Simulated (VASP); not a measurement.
# HfW (P-6m2) in VASP: further runs

Runs on HfW. Level: r2SCAN. Tasks: single point.

Everything below comes from runs of VASP 6.6.1. Logs are shortened: lines on timing, memory, paths and dates and some standing lists are left out, and cuts for length are marked.

### 1 Starting point

Symmetry: P-6m2, No. 187, hexagonal system. The conventional cell has a = 3.412 Å, b = 3.412 Å, c = 3.323 Å, α = 90.00°, β = 90.00°, γ = 120.00°. W (site symmetry -6m2) has 6 Hf at 2.58 Å as nearest neighbours. Hf (site symmetry -6m2) has 6 W at 2.58 Å as nearest neighbours.

The cell was built by a generator and needn't be a form met in nature.

### 2 Single point, r2SCAN

Contents of POSCAR:

```
HfW
1.0
    1.7060366600      2.9549402300      0.0000000000
   -1.7060366600      2.9549402300      0.0000000000
    0.0000000000      0.0000000000      3.3232341100
W Hf
1 1
Direct
    0.0000000000      0.0000000000      0.0000000000
    0.6667000000      0.6666000000      0.5000000000
```

Contents of INCAR.step1:

```
SYSTEM = HfW
ALGO = Normal
EDIFF = 1E-4
ENCUT = 520
GGA = PE
ISMEAR = -1
LASPH = .True.
LCHARG = .False.
LREAL = .False.
LWAVE = .True.
NBANDS = 19
NELM = 100
PREC = Accurate
SIGMA = 0.0118
```

Contents of INCAR.step2:

```
SYSTEM = HfW
ALGO = Normal
EDIFF = 1E-6
ENCUT = 520
ISIF = 2
ISMEAR = -1
ISTART = 1
LASPH = .True.
LCHARG = .True.
LELF = .True.
LMIXTAU = .True.
LREAL = .False.
LVHAR = .True.
LWAVE = .False.
METAGGA = R2SCAN
NBANDS = 19
NELM = 100
PREC = Accurate
SIGMA = 0.0118
```

Contents of KPOINTS:

```
k-points
0
Gamma
  6 6 5
  0 0 0
```

Potentials or basis: VASP PAW PBE potentials, release 64 (W_sv, Hf_pv).

On the command line:

```sh
$ cat potpaw_PBE.64/W_sv/POTCAR potpaw_PBE.64/Hf_pv/POTCAR > POTCAR
$ cp INCAR.step1 INCAR
$ mpirun -np 1 vasp_std > vasp.out
$ cp INCAR.step2 INCAR
$ mpirun -np 1 vasp_std > vasp.out
```

OUTCAR:

```text
SYSTEM = HfW
   EDIFF = 1E-6
   ENCUT = 520
   ISIF = 2
   ISMEAR = -1
   ISTART = 1
   LASPH = .True.
   LREAL = .False.
   METAGGA = R2SCAN
   NELM = 100
   PREC = Accurate

 ion  position               nearest neighbor table
   1  0.000  0.000  0.000-   2 2.58   2 2.58   2 2.58   2 2.58   2 2.58   2 2.58
   2  0.667  0.667  0.500-   1 2.58   1 2.58   1 2.58   1 2.58   1 2.58   1 2.58

  LATTYP: Found a hexagonal cell.
 ALAT       =     3.4120716358
 C/A-ratio  =     0.9739637571

  Lattice vectors:

 A1 = (   1.7060366600,  -2.9549402300,   0.0000000000)
 A2 = (   1.7060366600,   2.9549402300,   0.0000000000)
 A3 = (   0.0000000000,   0.0000000000,   3.3232341100)

Analysis of symmetry for initial positions (statically):
=====================================================================
 Subroutine PRICEL returns:
 Original cell was already a primitive cell.

 Routine SETGRP: Setting up the symmetry group for a
 hexagonal supercell.

 Subroutine GETGRP returns: Found  4 space group operations
 (whereof  4 operations were pure point group operations)
 out of a pool of 24 trial point group operations.

The static configuration has the point symmetry C_2v.

Analysis of symmetry for dynamics (positions and initial velocities):
=====================================================================
 Subroutine PRICEL returns:
 Original cell was already a primitive cell.

 Routine SETGRP: Setting up the symmetry group for a
 hexagonal supercell.

 Subroutine GETGRP returns: Found  4 space group operations
 (whereof  4 operations were pure point group operations)
 out of a pool of 24 trial point group operations.

The dynamic configuration has the point symmetry C_2v.

 Subroutine INISYM returns: Found  4 space group operations
 (whereof  4 operations are pure point group operations),
 and found     1 'primitive' translations

----------------------------------------------------------------------------------------

                                     Primitive cell

  volume of cell :      33.5064

  direct lattice vectors                    reciprocal lattice vectors
     1.706036660  2.954940230  0.000000000     0.293076938  0.169208160  0.000000000
    -1.706036660  2.954940230  0.000000000    -0.293076938  0.169208160  0.000000000
     0.000000000  0.000000000  3.323234110     0.000000000  0.000000000  0.300911692

  length of vectors
     3.412071636  3.412071636  3.323234110     0.338416153  0.338416153  0.300911692

  position of ions in fractional coordinates (direct lattice)
     0.000000000  0.000000000  0.000000000
     0.666700000  0.666600000  0.500000000

  ion indices of the primitive-cell ions
   primitive index   ion index
                 1           1
                 2           2

----------------------------------------------------------------------------------------

 KPOINTS: k-points

Automatic generation of k-mesh.
 Grid dimensions read from file:
 generate k-points for:    6    6    5

 Generating k-lattice:

  Cartesian coordinates                     Fractional coordinates (reciprocal lattice)
     0.048846156  0.028201360  0.000000000     0.166666667  0.000000000  0.000000000
    -0.048846156  0.028201360  0.000000000     0.000000000  0.166666667  0.000000000
     0.000000000  0.000000000  0.060182338     0.000000000  0.000000000  0.200000000

  Length of vectors
     0.056402692  0.056402692  0.060182338

  Shift w.r.t. Gamma in fractional coordinates (k-lattice)
     0.000000000  0.000000000  0.000000000

 Subroutine IBZKPT returns following result:
 ===========================================

 Found     39 irreducible k-points:

 Following reciprocal coordinates:
            Coordinates               Weight
  0.000000  0.000000  0.000000      1.000000
  0.166667  0.000000  0.000000      4.000000
  0.000000  0.166667  0.000000      2.000000
  0.333333  0.000000  0.000000      4.000000
  0.000000  0.333333  0.000000      2.000000
  0.500000  0.000000  0.000000      2.000000
[... 16 lines left out ...]
  0.500000  0.166667  0.200000      8.000000
  0.333333  0.500000  0.200000      8.000000
 [... further k-points ...]
   k-points           NKPTS =     39   k-points in BZ     NKDIM =     39   number of bands    NBANDS=     19
   number of dos      NEDOS =    301   number of ions     NIONS =      2
   total plane-waves  NPLWV =  21952
   dimension x,y,z NGX =    28 NGY =   28 NGZ =   28
   dimension x,y,z NGXF=    56 NGYF=   56 NGZF=   56
   ions per type =               1   1
   NGX,Y,Z   is equivalent  to a cutoff of  13.64, 13.64, 14.01 a.u.
   NGXF,Y,Z  is equivalent  to a cutoff of  27.28, 27.28, 28.01 a.u.
 SYSTEM =  HfW
   PREC   = accura    normal or accurate (medium, high low for compatibility)
   ISTART =      1    job   : 0-new  1-cont  2-samecut
   ICHARG =      0    charge: 1-file 2-atom 10-const
   ISPIN  =      1    spin polarized calculation?
   LNONCOLLINEAR =      F non collinear calculations
   LSORBIT =      F    spin-orbit coupling
   LASPH  =      T    aspherical Exc in radial PAW
   ENCUT  =  520.0 eV  38.22 Ry    6.18 a.u.   6.34  6.34  6.18*2*pi/ulx,y,z
   NELM   =    100;   NELMIN=  2; NELMDL=  0     # of ELM steps
   EDIFF  = 0.1E-05   stopping-criterion for ELM
   LREAL  =      F    real-space projection
   EDIFFG = 0.1E-04   stopping-criterion for IOM
   NSW    =      0    number of steps for IOM
   IBRION =     -1    ionic relax: 0-MD 1-quasi-New 2-CG
   NFREE  =      0    steps in history (QN), initial steepest desc. (CG)
   ISIF   =      2    stress and relaxation
   ISYM   =      2    0-nonsym 1-usesym 2-fastsym
   POTIM  = 0.5000    time-step for ionic-motion
   TEBEG  =    0.0;   TEEND  =   0.0 temperature during run
   PSTRESS=    0.0 pullay stress
   NELECT =      24.0000    total number of electrons
   NUPDOWN=      -1.0000    fix difference up-down
   EMIN   =  10.00;   EMAX   =-10.00  energy-range for DOS
   EFERMI =   0.00;   METHOD = LEGACY
   ISMEAR =    -1;   SIGMA  =   0.01  broadening in eV -4-tet -1-fermi 0-gaus
   EFERMI_NEDOS =   21; number of points for ismear=-14 and -15
   IALGO  =     38    algorithm
   IMIX   =      4    mixing-type and parameters
     AMIX     =   0.40;   BMIX     =  1.00
     AMIX_MAG =   1.60;   BMIX_MAG =  1.00
  volume/ion in A,a.u.               =      16.75       113.06
  Fermi-wavevector in a.u.,A,eV,Ry     =   1.464769  2.768013 29.191970  2.145549
  Thomas-Fermi vector in A             =   2.580706
   LORBIT       =      0    0 simple, 1 ext, 2 COOP (PROOUT), +10 PAW based schemes
   METAGGA = R2SCAN    functional components
   LHFCALC =     F    Hartree Fock is set to
   AEXX    =    0.0000 exact exchange contribution
   IVDW    =     0    specifies the selected vdW correction
   LEPSILON=     F    determine dielectric tensor
   LRPA    =     F    only Hartree local field effects (RPA)
 non-spin polarized calculation
  energy-cutoff  :      520.00
  volume of cell :       33.51
 maximum number of plane-waves:       930
 NGX is ok and might be reduce to    28
   NGX = 13   NGY = 13   NGZ = 13

 number of electron      24.0000000 magnetization

 Free energy of the ion-electron system (eV)
  ---------------------------------------------------
  ext. energy  EPLUGINS =         0.00000000
  ---------------------------------------------------
  free energy    TOTEN  =       -93.81022706 eV

  energy without entropy =      -93.80749408  energy(sigma->0) =      -93.80886057

 E-fermi :   7.9155     XC(G=0): -13.9654

 val. band max:        7.8895006606   @ k =   0.3333   0.1667   0.0000
 cond. band min:       7.9201154847   @ k =   0.5000   0.1667   0.4000
 fundamental gap:      0.0306148241
 Fermi energy:         7.9155041783

 k-point     1 :       0.0000    0.0000    0.0000
  band No.  band energies     occupation
      1     -66.8446      2.00000
      2     -30.6244      2.00000
      3     -30.6243      2.00000
      4     -30.5790      2.00000
      5     -22.3387      2.00000
      6     -22.3387      2.00000
[... 11 lines left out ...]
     18      14.6144      0.00000
     19      17.3418      0.00000

 k-point     2 :       0.1667    0.0000    0.0000
  band No.  band energies     occupation
      1     -66.8437      2.00000
      2     -30.6599      2.00000
      3     -30.6419      2.00000
      4     -30.5567      2.00000
      5     -22.4404      2.00000
      6     -22.3426      2.00000
[... 11 lines left out ...]
     18      15.3906      0.00000
     19      20.3356      0.00000

 k-point     3 :       0.0000    0.1667    0.0000
  band No.  band energies     occupation
      1     -66.8437      2.00000
      2     -30.6599      2.00000
      3     -30.6418      2.00000
      4     -30.5567      2.00000
      5     -22.4404      2.00000
      6     -22.3426      2.00000
[... 11 lines left out ...]
     18      15.3888      0.00000
     19      20.3363      0.00000

 k-point     4 :       0.3333    0.0000    0.0000
  band No.  band energies     occupation
      1     -66.8417      2.00000
      2     -30.7312      2.00000
      3     -30.6768      2.00000
      4     -30.5113      2.00000
      5     -22.6340      2.00000
      6     -22.3560      2.00000
[... 11 lines left out ...]
     18      16.8894      0.00000
     19      18.7617      0.00000

 k-point     5 :       0.0000    0.3333    0.0000
  band No.  band energies     occupation
      1     -66.8417      2.00000
      2     -30.7312      2.00000
      3     -30.6767      2.00000
      4     -30.5113      2.00000
      5     -22.6341      2.00000
      6     -22.3561      2.00000
[... 11 lines left out ...]
     18      16.8881      0.00000
     19      18.7610      0.00000

 k-point     6 :       0.5000    0.0000    0.0000
  band No.  band energies     occupation
      1     -66.8408      2.00000
      2     -30.7669      2.00000
      3     -30.6941      2.00000
      4     -30.4884      2.00000
      5     -22.7263      2.00000
      6     -22.3949      2.00000
[... 11 lines left out ...]
     18      16.1881      0.00000
     19      16.5020      0.00000

 k-point     7 :       0.0000    0.5000    0.0000
  band No.  band energies     occupation
      1     -66.8408      2.00000
      2     -30.7670      2.00000
      3     -30.6940      2.00000
      4     -30.4884      2.00000
      5     -22.7264      2.00000
      6     -22.3950      2.00000
[... 11 lines left out ...]
     18      16.1879      0.00000
     19      16.5019      0.00000

 k-point     8 :       0.3333    0.1667    0.0000
  band No.  band energies     occupation
      1     -66.8422      2.00000
      2     -30.7138      2.00000
      3     -30.6677      2.00000
      4     -30.5227      2.00000
      5     -22.5692      2.00000
      6     -22.3666      2.00000
[... 256 lines left out ...]
 k-point    20 :       0.0000    0.5000    0.2000
  band No.  band energies     occupation
      1     -66.8388      2.00000
      2     -30.8018      2.00000
      3     -30.6710      2.00000
      4     -30.5734      2.00000
      5     -22.6785      2.00000
      6     -22.4130      2.00000
[... 11 lines left out ...]
     18      14.4847      0.00000
     19      15.4327      0.00000

 k-point    21 :       0.3333    0.1667    0.2000
  band No.  band energies     occupation
      1     -66.8408      2.00000
      2     -30.7294      2.00000
      3     -30.6601      2.00000
      4     -30.5712      2.00000
      5     -22.5771      2.00000
      6     -22.4247      2.00000
[... 11 lines left out ...]
     18      17.2367      0.00000
     19      19.0285      0.00000

 k-point    22 :       0.1667    0.3333    0.2000
  band No.  band energies     occupation
      1     -66.8408      2.00000
      2     -30.7295      2.00000
      3     -30.6600      2.00000
      4     -30.5712      2.00000
      5     -22.5772      2.00000
      6     -22.4247      2.00000
[... 11 lines left out ...]
     18      17.2366      0.00000
     19      19.0275      0.00000

 k-point    23 :       0.5000    0.1667    0.2000
  band No.  band energies     occupation
      1     -66.8387      2.00000
      2     -30.7792      2.00000
      3     -30.6943      2.00000
      4     -30.5736      2.00000
      5     -22.6289      2.00000
      6     -22.4578      2.00000
[... 11 lines left out ...]
     18      15.6997      0.00000
     19      16.1837      0.00000

 k-point    24 :       0.3333    0.5000    0.2000
  band No.  band energies     occupation
      1     -66.8387      2.00000
      2     -30.7792      2.00000
      3     -30.6943      2.00000
      4     -30.5735      2.00000
      5     -22.6289      2.00000
      6     -22.4579      2.00000
[... 11 lines left out ...]
     18      15.6998      0.00000
     19      16.1848      0.00000

 [... further k-points ...]

------------------------ aborting loop because EDIFF is reached ----------------------------------------

  FORCE on cell =-STRESS in cart. coord.  units (eV):
  Direction    XX          YY          ZZ          XY          YZ          ZX
  --------------------------------------------------------------------------------------
  -------------------------------------------------------------------------------------
  Total        5.5533382      5.5522371     14.3352449     -0.0009472      0.0000000      0.0000000
  in kB      265.5441322    265.4914810    685.4688214     -0.0452946      0.0000000      0.0000000
  external PRESSURE =     405.5014782 kB  Pullay stress =       0.0000000 kB

 VOLUME and BASIS-vectors are now :
 -----------------------------------------------------------------------------
  energy-cutoff  :      520.00
  volume of cell :       33.51
      direct lattice vectors                 reciprocal lattice vectors
     1.706036660  2.954940230  0.000000000     0.293076938  0.169208160  0.000000000
    -1.706036660  2.954940230  0.000000000    -0.293076938  0.169208160  0.000000000
     0.000000000  0.000000000  3.323234110     0.000000000  0.000000000  0.300911692

 POSITION                                       TOTAL-FORCE (eV/Angst)
 -----------------------------------------------------------------------------------
      0.00000      0.00000      0.00000         0.000010     -0.000006      0.000000
      0.00017      3.93982      1.66162        -0.000010      0.000006      0.000000
 -----------------------------------------------------------------------------------
    total drift:                                0.000009      0.000014      0.000000

  FREE ENERGIE OF THE ION-ELECTRON SYSTEM (eV)
  ---------------------------------------------------
  free  energy   TOTEN  =       -93.8102270646 eV

  energy  without entropy=      -93.8074940796  energy(sigma->0) =      -93.80886057
```

Run time: 41 s. Hardware: 1 thread of Intel Xeon 6975P-C (Granite Rapids), shared host; peak memory 0.18 GiB.

Results:

```yaml
Free_energy: -93.8102 eV
Pressure: 40.6 GPa
Band_gap_on_the_k_mesh: none (metal or under the smearing width)
```

Caveat: the k mesh is coarse (spacing up to 0.38 Å⁻¹), so the values aren't converged; the pressure on the cell as given is tens of GPa; the PAW data sets were made with another functional, which shifts forces and pressure a little.

### 3 Single point, r2SCAN, collinear spin, twin_end start

POSCAR is that of step 2.

Contents of INCAR.step1:

```
PREC = Accurate
ENCUT = 520
ISMEAR = -1
SIGMA = 0.0118
LREAL = F
LASPH = T
NELM = 150
ISPIN = 2
MAGMOM = 0.13 0.04
LMAXMIX = 4
NBANDS = 23
GGA = PE
ALGO = Normal
EDIFF = 1E-4
LWAVE = T
LCHARG = F
```

Contents of INCAR.step2:

```
PREC = Accurate
ENCUT = 520
EDIFF = 1E-6
ISMEAR = -1
SIGMA = 0.0118
LREAL = F
LASPH = T
NELM = 150
ALGO = Normal
ISIF = 2
LWAVE = F
LCHARG = T
ISPIN = 2
MAGMOM = 0.13 0.04
LORBIT = 11
LMAXMIX = 4
METAGGA = R2SCAN
LMIXTAU = T
LELF = T
LVHAR = T
NBANDS = 23
ISTART = 1
```

Contents of KPOINTS:

```
regular mesh
0
Gamma
  6 6 5
```

Potentials or basis: VASP PAW PBE potentials, release 64 (W_sv, Hf_pv).

On the command line:

```sh
$ cat potpaw_PBE.64/W_sv/POTCAR potpaw_PBE.64/Hf_pv/POTCAR > POTCAR
$ cp INCAR.step1 INCAR
$ mpirun -np 1 vasp_std > vasp.out
$ cp INCAR.step2 INCAR
$ mpirun -np 1 vasp_std > vasp.out
```

Wall time 99 s (1 thread of Intel Xeon 6975P-C (Granite Rapids), shared host); peak memory 0.21 GiB.

The run converged. Its results:

| Quantity | Value |
| --- | --- |
| Free energy | -93.8135 eV |
| Pressure | 40.7 GPa |
| Band gap on the k mesh | none (metal or under the smearing width) |
| Net moment | -0.25 μB per cell |
| Site moments | W -0.15; Hf -0.07 μB |
| Valence electrons inside the program's atomic spheres | W 12.42; Hf 9.19 |

Forces in eV/Å, atoms in the order of the input:
```
W    0.002 -0.001  0.000
Hf  -0.002  0.001  0.000
```

Stress tensor (GPa, compression positive):
```
27.14 -0.01  0.00
-0.01 27.12  0.00
 0.00  0.00 67.86
```

Levels at points of the mesh, in eV from the Fermi level:
Spin up:
```tsv
k point	band 10	band 11	band 12	band 13	band 14	band 15
(0.00, 0.00, 0.00)	-0.77	-0.77	-0.12	-0.12	2.52	2.52
(0.50, 0.00, 0.00)	-1.90	-1.38	-0.96	1.93	3.18	5.02
(0.00, 0.50, 0.00)	-1.90	-1.38	-0.96	1.93	3.18	5.02
```
Spin down:
```csv
k point,band 10,band 11,band 12,band 13,band 14,band 15
"(0.00, 0.00, 0.00)",-0.87,-0.87,-0.26,-0.26,2.42,2.42
"(0.50, 0.00, 0.00)",-1.95,-1.51,-1.08,1.83,3.08,4.93
"(0.00, 0.50, 0.00)",-1.95,-1.51,-1.08,1.83,3.08,4.93
```

Caveat: the k mesh is coarse (spacing up to 0.38 Å⁻¹), so the values aren't converged; the pressure on the cell as given is tens of GPa; the PAW data sets were made with another functional, which shifts forces and pressure a little.

### 4 Single point, r2SCAN

POSCAR is that of step 3.

Contents of INCAR.step1:

```
SYSTEM = HfW
PREC = Accurate
ENCUT = 520
ISMEAR = -1
SIGMA = 0.0118
LREAL = .FALSE.
LASPH = .TRUE.
NELM = 100
ISYM = 0
NBANDS = 19
GGA = PE
ALGO = Normal
EDIFF = 1E-4
LWAVE = .TRUE.
LCHARG = .FALSE.
```

Contents of INCAR.step2:

```
SYSTEM = HfW
PREC = Accurate
ENCUT = 520
EDIFF = 1E-7
ISMEAR = -1
SIGMA = 0.0118
LREAL = .FALSE.
LASPH = .TRUE.
NELM = 100
ALGO = Normal
ISIF = 2
LWAVE = .FALSE.
LCHARG = .FALSE.
METAGGA = R2SCAN
LMIXTAU = .TRUE.
ISYM = 0
NBANDS = 19
ISTART = 1
```

Contents of KPOINTS:

```
Automatic mesh
0
G
  6 6 5
  0 0 0
```

On the command line:

```sh
$ cat potpaw_PBE.64/W_sv/POTCAR potpaw_PBE.64/Hf_pv/POTCAR > POTCAR
$ cp INCAR.step1 INCAR
$ mpirun -np 1 vasp_std > vasp.out
$ cp INCAR.step2 INCAR
$ mpirun -np 1 vasp_std > vasp.out
```

It took 99 s on 1 thread of Intel Xeon 6975P-C (Granite Rapids), shared host; peak memory 0.2 GiB.

Results (log left out):

- Free energy: -93.8102 eV
- Pressure: 40.5 GPa
- Band gap on the k mesh: none (metal or under the smearing width)

Stress tensor (GPa, compression positive):
```
26.55  0.00  0.00
 0.00 26.54  0.00
 0.00  0.00 68.54
```

Levels at points of the mesh, in eV from the Fermi level:
```
           k point  band 8  band 9  band 10  band 11  band 12  band 13  band 14  band 15  band 16  band 17
(0.00, 0.00, 0.00)   -8.13   -5.04    -0.83    -0.83    -0.20    -0.20     2.45     2.45     4.17     6.70
(0.50, 0.00, 0.00)   -4.80   -4.31    -1.94    -1.46    -1.03     1.87     3.12     4.96     4.98     6.38
(0.50, 0.50, 0.00)   -4.80   -4.31    -1.94    -1.46    -1.03     1.87     3.12     4.96     4.98     6.38
(0.00, 0.50, 0.00)   -4.80   -4.31    -1.94    -1.46    -1.03     1.87     3.12     4.96     4.98     6.38
```

Caveat: the k mesh is coarse (spacing up to 0.38 Å⁻¹), so the values aren't converged; the pressure on the cell as given is tens of GPa; the PAW data sets were made with another functional, which shifts forces and pressure a little. The run has no spin-orbit coupling, so splittings on Hf, W are missing.
